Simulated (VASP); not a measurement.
VASP ran on this input.

**INCAR**
```
ALGO=Normal
EDIFF=1E-7
EDIFFG=-0.01
ENCUT=480
IBRION=2
ISIF=2
ISMEAR=0
LASPH=.TRUE.
LCHARG=.FALSE.
LMIXTAU=.TRUE.
LREAL=.FALSE.
LWAVE=.FALSE.
METAGGA=R2SCAN
NELM=100
NSW=30
PREC=Accurate
SIGMA=0.05
SYSTEM=Mg2Si
```

**KPOINTS**
```
K-points
0
G
  6 6 6
0 0 0
```

**POSCAR**
```
Mg2Si
1
    0.0474626408     3.1641760511     3.1641760511
    3.1641760511     0.0474626408     3.1641760511
    3.2116386919     3.2116386919     0.0000000000
Mg Si
2 1
Direct
  0.2500000000   0.2500000000   0.2500000000
  0.7500000000   0.7500000000   0.7500000000
  1.0000000000   1.0000000000   1.0000000000
```

POTCAR, in this order: Mg Si (PBE.64 set). Program: vasp_std.

**Question.** Write an equivalent input for the unnamed code.

**Answer.** One equivalent input (not run):
Unnamed-code input:
```yaml
crystal:
  lattice:
    - [0.0474626, 3.1641761, 3.1641761]
    - [3.1641761, 0.0474626, 3.1641761]
    - [3.2116387, 3.2116387, 0.0000000]
  atoms:
    - { symbol: Mg, position: [0.2500000, 0.2500000, 0.2500000] }
    - { symbol: Mg, position: [0.7500000, 0.7500000, 0.7500000] }
    - { symbol: Si, position: [1.0000000, 1.0000000, 1.0000000] }
kpoints:
  mp_grid: { grid: [6, 6, 6] }
hamiltonian:
  xc: r2scan
  pseudopotentials: { kind: paw }
scf:
  occupations: { method: gaussian, width: 0.05 }
  max_iter: 100
relax:
  max_steps: 30
  f_tol: 0.01
output: { forces: true, stress: true, eigenvalues: true }
```
What does not carry over: each code has its own PAW files, so the cut-off isn't converted (ENCUT is set for VASP's; basis.ecutwfc is left out, and the unnamed code then takes the one that its files recommend); the unnamed code stops its SCF on the density residual and VASP on the energy change (EDIFF).

The compound is Mg2Si in the antifluorite structure. This cell was strained or had an atom moved on purpose. Symmetry was kept, so distortions that lower it aren't found.
